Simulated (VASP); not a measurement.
Consider the following.

```xyz
3
Lattice="1.8356 1.0598 6.1082 -1.8356 1.0598 6.1082 0.0000 -2.1195 6.1082" Properties=species:S:1:pos:R:3 pbc="T T T"
Mg     0.0000     0.0000     0.0000
Cl     0.0000     0.0000     4.7296
Cl     0.0000     0.0000    13.5950
```

Method: PBEsol GGA, VASP's PBE PAW potentials (set 64) (plane waves; VASP). Settings: 300 eV cut-off, 9×9×9 Γ-centred mesh, Fermi-Dirac smearing of 0.010 eV, potentials Mg Cl.

At this cut-off the stress carries a Pulay error, which pulls relaxed volumes low. Energy and stress use the plane-wave basis of the starting cell.

The ions, cell shape and volume are relaxed. Which structure does the run end with?

```xyz
3
Lattice="1.8047 1.0419 6.0763 -1.8047 1.0419 6.0763 0.0000 -2.0839 6.0763" Properties=species:S:1:pos:R:3 pbc="T T T"
Mg     0.0000     0.0000     0.0000
Cl     0.0000     0.0000     4.7065
Cl     0.0000     0.0000    13.5224
```
Space group R-3m (166), at a tolerance of 0.03 Å.

How do energy and volume change from the first to the last step?

The energy (σ→0) changes by -6.0 meV/atom and the volume by -3.8 %, in 5 ionic steps.

The structure comes from a computed database's MgCl2 entry (R-3m), a phase known from measurement. This run relaxes it. Symmetry was kept, so distortions that lower it aren't found. The run is one of a series of settings (EDIFFG = -0.01, IBRION = 2, ISIF = 3, NSW = 50 against the base run), some of them coarse on purpose.
